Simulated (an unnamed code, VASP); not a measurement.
# HfS2: VASP beside the unnamed code, part 2 of 3

Aim: how closely do two programs agree when they are given the same cell, functional and k mesh? Of the first pair: The structure shown is the end of the unnamed-code relaxation below.

VASP 6.6.1 and the unnamed code.

So far: The structure; the unnamed code: relaxation, PBE with D3(BJ).

### 3. VASP: single point, PBE with D3(BJ), relaxed cell, pair 1

Level of this step: PBE with D3(BJ); plane waves and PAW (Hf_pv, S) (VASP).

The same cell, functional and mesh now go to VASP, with its own data sets.

Lines of VASP's logs that name or quote its potential files are left out.

INCAR

```
SYSTEM = HfS2
PREC = Accurate
ENCUT = 400
EDIFF = 1E-06
NELM = 120
ISMEAR = 0
SIGMA = 0.01
LREAL = .FALSE.
ALGO = Normal
GGA = PE
IVDW = 12
NBANDS = 70
LASPH = .TRUE.
LORBIT = 11
LWAVE = .FALSE.
LCHARG = .FALSE.
ISIF = 2
LDIPOL = .TRUE.
IDIPOL = 3
DIPOL = 0.5 0.5 0.277
LVHAR = .TRUE.
GGA_COMPAT = .FALSE.
EFERMI = MIDGAP
NELMDL = -8
KPAR = 4
```

POSCAR

```
HfS2
1.0
    3.6086396372      0.0000000000      0.0000000000
   -1.8043198186      3.1251735990      0.0000000000
    0.0000000000      0.0000000000     76.4000500000
Hf S
5 10
Direct
    0.0000000000      0.0000000000      0.1256938244
    0.0000000000      0.0000000000      0.2013302306
    0.0000000000      0.0000000000      0.2768322796
    0.0000000000      0.0000000000      0.3523343286
    0.0000000000      0.0000000000      0.4279707348
    0.3333333333      0.6666666667      0.1447518174
    0.6666666667      0.3333333333      0.1065926024
    0.3333333333      0.6666666667      0.2203778861
    0.6666666667      0.3333333333      0.1822809622
    0.3333333333      0.6666666667      0.2958794239
    0.6666666667      0.3333333333      0.2577851353
    0.3333333333      0.6666666667      0.3713835970
    0.6666666667      0.3333333333      0.3332866731
    0.3333333333      0.6666666667      0.4470719568
    0.6666666667      0.3333333333      0.4089127418
```

KPOINTS

```
Automatic mesh
0
Gamma
9 9 1
0 0 0
```

The projector-augmented-wave data sets are Hf_pv and S (PBE family, release 64).

Launch:

```sh
mpirun -np 4 vasp_std
```

Numbers of over 12 decimals in the logs are rounded to 6 here.

The log of the run:

```text
[banner, memory and clock lines left out]
running    4 mpi-ranks, on    1 nodes
 distrk:  each k-point on    1 cores,    4 groups
 distr:  one band on    1 cores,    1 groups

 POSCAR found type information on POSCAR HfS
 POSCAR found :  2 types and      15 ions
 LDA part: xc-table for (Slater+PW92), standard interpolation
|                                                                             |
|           W    W    AA    RRRRR   N    N  II  N    N   GGGG   !!!           |
|           W    W   A  A   R    R  NN   N  II  NN   N  G    G  !!!           |
|           W    W  A    A  R    R  N N  N  II  N N  N  G       !!!           |
|           W WW W  AAAAAA  RRRRR   N  N N  II  N  N N  G  GGG   !            |
|           WW  WW  A    A  R   R   N   NN  II  N   NN  G    G                |
|           W    W  A    A  R    R  N    N  II  N    N   GGGG   !!!           |
|                                                                             |
|     One of the lattice vectors is very long (>50 A), but AMIN is rather     |
|     large. This can spoil convergence since charge sloshing might occur     |
|     along the long lattice vector. If problems with convergence are         |
|     observed, try to decrease AMIN to a smaller value (e.g. 0.01).          |
|     Note: This warning only applies if the self-consistency cycle is        |
|     used.                                                                   |
|                                                                             |

 POSCAR, INCAR and KPOINTS ok, starting setup
 FFT: planning ... GRIDC
 FFT: planning ... GRID_SOFT
 FFT: planning ... GRID
 WAVECAR not read
 entering main loop
       N       E                     dE             d eps       ncg     rms          rms(c)
DAV:   1     0.709083842764E+03    0.70908E+03   -0.43571E+04  2072   0.101E+03
DAV:   2    -0.326356521455E+02   -0.74172E+03   -0.72255E+03  2198   0.253E+02
DAV:   3    -0.120284792961E+03   -0.87649E+02   -0.86726E+02  1996   0.796E+01
DAV:   4    -0.123192022797E+03   -0.29072E+01   -0.28899E+01  2120   0.166E+01
DAV:   5    -0.123294667019E+03   -0.10264E+00   -0.10250E+00  2258   0.302E+00
DAV:   6    -0.123297869893E+03   -0.32029E-02   -0.32021E-02  2178   0.551E-01
DAV:   7    -0.123298035722E+03   -0.16583E-03   -0.16582E-03  2330   0.113E-01
DAV:   8    -0.123298042051E+03   -0.63290E-05   -0.63286E-05  2002   0.213E-02    0.111E+02
DAV:   9    -0.114823603657E+03    0.84744E+01   -0.25343E+01  1808   0.128E+01    0.785E+01
DAV:  10    -0.114932022947E+03   -0.10842E+00   -0.11970E+01  1972   0.107E+01    0.114E+01
DAV:  11    -0.114391124718E+03    0.54090E+00   -0.23842E+00  1764   0.495E+00    0.664E+00
DAV:  12    -0.114377206483E+03    0.13918E-01   -0.46683E-01  2126   0.188E+00    0.266E+00
DAV:  13    -0.114372907503E+03    0.42990E-02   -0.57773E-02  1852   0.658E-01    0.125E+00
DAV:  14    -0.114371543490E+03    0.13640E-02   -0.12601E-02  1932   0.330E-01    0.375E-01
[...]
DAV:  24    -0.114372032569E+03   -0.26682E-04   -0.78972E-07  1140   0.176E-03    0.393E-03
DAV:  25    -0.114372037271E+03   -0.47016E-05   -0.78067E-08   930   0.828E-04    0.242E-03
DAV:  26    -0.114372050429E+03   -0.13158E-04   -0.92150E-08   920   0.742E-04    0.803E-04
DAV:  27    -0.114372063035E+03   -0.12606E-04   -0.25637E-07  1072   0.852E-04    0.992E-04
DAV:  28    -0.114372064080E+03   -0.10446E-05   -0.21927E-08   888   0.367E-04    0.855E-04
DAV:  29    -0.114372065971E+03   -0.18913E-05   -0.21147E-08   900   0.248E-04    0.404E-04
DAV:  30    -0.114372067390E+03   -0.14189E-05   -0.18077E-08   906   0.235E-04    0.282E-04
DAV:  31    -0.114372067987E+03   -0.59715E-06   -0.92030E-09   858   0.162E-04
   1 F= -.11912036E+03 E0= -.11912036E+03  d E =0.000000E+00
```

Hardware: 4 MPI ranks of Intel Xeon Platinum 8488C (Sapphire Rapids), shared host.

Parts of OUTCAR (step 3):

```text
ion  position               nearest neighbor table
   1  0.000  0.000  0.126-   6 2.54   6 2.54   6 2.54   7 2.54   7 2.54   7 2.54
   2  0.000  0.000  0.201-   8 2.54   8 2.54   8 2.54   9 2.54   9 2.54   9 2.54
   3  0.000  0.000  0.277-  10 2.54  11 2.54  10 2.54  11 2.54  10 2.54  11 2.54
   4  0.000  0.000  0.352-  13 2.54  13 2.54  13 2.54  12 2.54  12 2.54  12 2.54
   5  0.000  0.000  0.428-  15 2.54  15 2.54  15 2.54  14 2.54  14 2.54  14 2.54
   6  0.333  0.667  0.145-   1 2.54   1 2.54   1 2.54
   7  0.667  0.333  0.107-   1 2.54   1 2.54   1 2.54
   8  0.333  0.667  0.220-   2 2.54   2 2.54   2 2.54
   9  0.667  0.333  0.182-   2 2.54   2 2.54   2 2.54
  10  0.333  0.667  0.296-   3 2.54   3 2.54   3 2.54
  11  0.667  0.333  0.258-   3 2.54   3 2.54   3 2.54
  12  0.333  0.667  0.371-   4 2.54   4 2.54   4 2.54
  13  0.667  0.333  0.333-   4 2.54   4 2.54   4 2.54
  14  0.333  0.667  0.447-   5 2.54   5 2.54   5 2.54
  15  0.667  0.333  0.409-   5 2.54   5 2.54   5 2.54

  LATTYP: Found a hexagonal cell.
 ALAT       =     3.6086396372
 C/A-ratio  =    21.1714268204

 Subroutine GETGRP returns: Found 12 space group operations
 (whereof  6 operations were pure point group operations)

The static configuration has the point symmetry C_3v.
 The point group associated with its full space group is D_3d.

 Found     12 irreducible k-points:

   k-points           NKPTS =     12   k-points in BZ     NKDIM =     12   number of bands    NBANDS=     70

   dimension x,y,z NGX =    24 NGY =   24 NGZ =  500
   dimension x,y,z NGXF=    48 NGYF=   48 NGZF= 1000

   ENCUT  =  400.0 eV  29.40 Ry    5.42 a.u.   5.88  5.88124.59*2*pi/ulx,y,z

   NELECT =     110.0000    total number of electrons

 k-points in reciprocal lattice and weights: Automatic mesh
   0.00000000  0.00000000  0.00000000       0.012
   0.11111111  0.00000000  0.00000000       0.074
   0.22222222  0.00000000  0.00000000       0.074
   0.33333333 -0.00000000  0.00000000       0.074
   0.44444444  0.00000000  0.00000000       0.074
   0.11111111  0.11111111  0.00000000       0.074
   0.22222222  0.11111111  0.00000000       0.148
   0.33333333  0.11111111  0.00000000       0.148
   0.44444444  0.11111111  0.00000000       0.074
   0.22222222  0.22222222  0.00000000       0.074
   0.33333333  0.22222222  0.00000000       0.148
   0.33333333  0.33333333  0.00000000       0.025

 dipolmoment           0.000000      0.000000      0.000008 electrons x Angstroem

 average (electrostatic) potential at core
       1 -45.0570       2 -45.0553       3 -45.0553       4 -45.0553       5 -45.0568
       6 -93.0588       7 -93.0052       8 -93.0636       9 -93.0622      10 -93.0637
      11 -93.0638      12 -93.0621      13 -93.0636      14 -93.0050      15 -93.0587

 E-fermi :  -2.0302

 k-point     1 :       0.0000    0.0000    0.0000
  band No.  band energies     occupation
    ...
     51      -2.6224      2.00000
     52      -2.6224      2.00000
     53      -2.6024      2.00000
     54      -2.6024      2.00000
     55      -2.5770      2.00000
     56      -0.5990      0.00000
     57      -0.5990      0.00000
     58      -0.5840      0.00000
     59      -0.5840      0.00000
     60      -0.5663      0.00000
    ...

 k-point     2 :       0.1111    0.0000    0.0000
  band No.  band energies     occupation
    ...
     51      -2.9877      2.00000
     52      -2.9354      2.00000
     53      -2.9069      2.00000
     54      -2.8231      2.00000
     55      -2.5613      2.00000
     56      -0.6183      0.00000
     57      -0.5990      0.00000
     58      -0.5780      0.00000
     59      -0.5638      0.00000
     60      -0.5602      0.00000
    ...

 k-point     3 :       0.2222    0.0000    0.0000
  band No.  band energies     occupation
    ...
     51      -3.3722      2.00000
     52      -3.3263      2.00000
     53      -3.1451      2.00000
     54      -2.9560      2.00000
     55      -2.8101      2.00000
     56      -0.9293      0.00000
     57      -0.9231      0.00000
     58      -0.9113      0.00000
     59      -0.8943      0.00000
     60      -0.8785      0.00000
    ...

 Edisp (eV)   -4.74829

  Total      -1.26870    -1.26870    -1.05230    -0.00000     0.00000     0.00000
  in kB      -2.35917    -2.35917    -1.95677    -0.00000     0.00000     0.00000
  external pressure =       -2.23 kB  Pullay stress =        0.00 kB

  energy-cutoff  :      400.00
  volume of cell :      861.61
      direct lattice vectors                 reciprocal lattice vectors
     3.608639637  0.000000000  0.000000000     0.277112735  0.159991112  0.000000000
    -1.804319819  3.125173599  0.000000000     0.000000000  0.319982224  0.000000000
     0.000000000  0.000000000 76.400050000     0.000000000  0.000000000  0.013088997

 POSITION                                       TOTAL-FORCE (eV/Angst)
 -----------------------------------------------------------------------------------
      0.00000      0.00000      9.60301        -0.000000     -0.000000     -0.000869
      0.00000      0.00000     15.38164        -0.000000     -0.000000      0.000068
      0.00000      0.00000     21.15000        -0.000000     -0.000000     -0.000000
      0.00000      0.00000     26.91836        -0.000000     -0.000000     -0.000068
      0.00000      0.00000     32.69699        -0.000000     -0.000000      0.000869
     -0.00000      2.08345     11.05905         0.000000     -0.000000     -0.065203
      1.80432      1.04172      8.14368        -0.000000     -0.000000      0.065267
     -0.00000      2.08345     16.83688         0.000000      0.000000     -0.065459
      1.80432      1.04172     13.92627         0.000000     -0.000000      0.065462
     -0.00000      2.08345     22.60520        -0.000000     -0.000000     -0.065538
      1.80432      1.04172     19.69480         0.000000     -0.000000      0.065538
     -0.00000      2.08345     28.37373        -0.000000      0.000000     -0.065462
      1.80432      1.04172     25.46312        -0.000000      0.000000      0.065459
     -0.00000      2.08345     34.15632         0.000000     -0.000000     -0.065267
      1.80432      1.04172     31.24095        -0.000000     -0.000000      0.065203
 -----------------------------------------------------------------------------------
    total drift:                               -0.000000      0.000000      0.000523

  FREE ENERGIE OF THE ION-ELECTRON SYSTEM (eV)
  ---------------------------------------------------
  free  energy   TOTEN  =      -119.1203621770 eV

  energy  without entropy=     -119.1203621770  energy(sigma->0) =     -119.12036218

 vacuum level on the upper side and lower side of the slab         3.709         3.709

 total charge
# of ion       s       p       d       tot
------------------------------------------
    1        0.312   6.529   1.441   8.282
    2        0.311   6.530   1.447   8.288
    3        0.311   6.530   1.447   8.288
    4        0.311   6.530   1.447   8.288
    5        0.312   6.529   1.441   8.282
    6        1.343   2.428   0.000   3.771
    7        1.342   2.428   0.000   3.770
    8        1.343   2.428   0.000   3.771
    9        1.343   2.428   0.000   3.771
   10        1.343   2.428   0.000   3.771
   11        1.343   2.428   0.000   3.771
   12        1.343   2.428   0.000   3.771
   13        1.343   2.428   0.000   3.771
   14        1.342   2.428   0.000   3.770
   15        1.343   2.428   0.000   3.771
--------------------------------------------------
tot         14.988  56.925   7.224  79.137

[... 3 further parts left out ...]
```

Harder data sets than Hf_pv exist (the GW ones), and pressures, volumes and forces can shift noticeably with them.

### 4. Differences

Known differences besides the potentials themselves: fixed occupations in the unnamed code, narrow Gaussian smearing in VASP; the unnamed code cuts the interaction across the vacuum, VASP repeats the sheet with a dipole correction (LDIPOL); the data sets hold 190 valence electrons in the unnamed code (on its PAW soft_1 files) and 110 in VASP; the cutoff is 420 eV in the unnamed code and 400 eV in VASP. Total energies have different zeros and are not compared.

Both answers:

```
              quantity  unnamed  VASP  difference
gap on the k mesh (eV)   1.042  1.062      -0.020
```

Forces on 7 of the 15 atoms, those with the largest forces and the largest differences (eV/Å; atoms numbered as in POSCAR):

```
atom      unnamed x, y, z          VASP x, y, z
  S8  0.000, 0.000, 0.000  0.000, 0.000, -0.065
  S9  0.000, 0.000, 0.000   0.000, 0.000, 0.065
 S10  0.000, 0.000, 0.000  0.000, 0.000, -0.066
 S11  0.000, 0.000, 0.000   0.000, 0.000, 0.066
 S12  0.000, 0.000, 0.000  0.000, 0.000, -0.065
 S13  0.000, 0.000, 0.000   0.000, 0.000, 0.065
 S14  0.000, 0.000, 0.000  0.000, 0.000, -0.065
```

The forces differ by 31 meV/Å r.m.s., where the r.m.s. force is 0.000 eV/Å in the unnamed code and 0.031 eV/Å in VASP: the atoms lie near their places of rest in the unnamed code, so a percentage would say little (all taken over all components). A gap on the mesh is an upper bound, since the band edges may lie between its points; neither run holds spin-orbit coupling, which can move the band edges of a compound of Hf. Where the cell holds vacuum, a pressure given here is an average over it and none of the material.

### 5. Further runs

Further runs change the set-up of one program: the unnamed code's method, potentials or start, or VASP's data sets, cutoff or form of LDA. The table gives the unnamed code less VASP for each quantity, since a change that brings one quantity closer may part another.

```
                                                       run  r.m.s. force difference (meV/Å)  gap on the k mesh (eV)
                                                  as above                               31                  -0.020
VASP with the data sets Hf_sv and S and a cutoff of 520 eV                               24                  -0.021
```

### 6. The unnamed code: relaxation, PBE with D3(BJ)

The two programs are compared at the cell with which this relaxation starts, whose forces are those of its first step.

The structure compared here is the start of the unnamed-code relaxation; VASP solves that cell, so the two are compared at the walk's first step.

input.yaml

```yaml
crystal:
  lattice:
    - [3.63, 0.0, 0.0]
    - [-1.815, 3.14367, 0.0]
    - [0.0, 0.0, 42.3]
  atoms:
    - { symbol: Hf, position: [0.0, 0.0, 0.223404] }
    - { symbol: S, position: [0.333333, 0.666667, 0.257683] }
    - { symbol: S, position: [0.666667, 0.333333, 0.189125] }
    - { symbol: Hf, position: [0.0, 0.0, 0.361702] }
    - { symbol: S, position: [0.333333, 0.666667, 0.395981] }
    - { symbol: S, position: [0.666667, 0.333333, 0.327423] }
    - { symbol: Hf, position: [0.0, 0.0, 0.5] }
    - { symbol: S, position: [0.333333, 0.666667, 0.534279] }
    - { symbol: S, position: [0.666667, 0.333333, 0.465721] }
    - { symbol: Hf, position: [0.0, 0.0, 0.638298] }
    - { symbol: S, position: [0.333333, 0.666667, 0.672577] }
    - { symbol: S, position: [0.666667, 0.333333, 0.604019] }
    - { symbol: Hf, position: [0.0, 0.0, 0.776596] }
    - { symbol: S, position: [0.333333, 0.666667, 0.810875] }
    - { symbol: S, position: [0.666667, 0.333333, 0.742317] }
  periodic: [true, true, false]
kpoints:
  mp_grid: { grid: [9, 9, 1] }
hamiltonian:
  xc: pbe
  dispersion: d3bj
  pseudopotentials: { kind: paw, paw: { folder: soft_1 } }
scf:
  occupations: { method: gaussian, width: 0.02 }
output:
  forces: true
  stress: true
  eigenvalues: true
relax:
  adjacent_minimum: "off"
  f_tol: 0.004
  max_steps: 80
  cell: { stress_2d_tol: 0.01 }
```

Launch:

```sh
dft run input.yaml --threads 8 --pin off --max-ram 20480MiB --backend cpu --events-out ev --progress --plain --runs-dir out
```

The log of the run:

```text
[...]
- { symbol: S, position: [0.333333, 0.666667, 0.295879] }
    - { symbol: S, position: [0.666667, 0.333333, 0.257786] }
    - { symbol: Hf, position: [-3.717473035730919e-18, 0, 0.352334] }
    - { symbol: S, position: [0.333333, 0.666667, 0.371383] }
    - { symbol: S, position: [0.666667, 0.333333, 0.333287] }
    - { symbol: Hf, position: [-6.966952123076113e-18, 0, 0.427970] }
    - { symbol: S, position: [0.333333, 0.666667, 0.447071] }
    - { symbol: S, position: [0.666667, 0.333333, 0.408912] }
[key lines of the parts left out:]
SCF converged after 11 iterations
Free energy (F): -87659.732862 eV
Fermi energy:    -5.738368 eV
P = ½ c Tr σ = -0.0045 N/m
```

Elapsed: 3 min, on 8 threads of Arm Neoverse V1, shared host; peak memory 4 GiB.

[end of part 2 of 3]

[Lines on the potential files, build, host, timing and source positions are cut from VASP's logs without a mark.]

[Logs are printed without paths, hosts, clocks, repeated set-up lines and the standing remarks that a program may print on its own settings, such as how far it seeks lower states.]

[Hosts, paths, dates, database ids (printed as entryN), source tags and the programs' standing remarks are cut or masked in the printed files.]

[VASP runs that did not converge can be left out without a line of their own.]
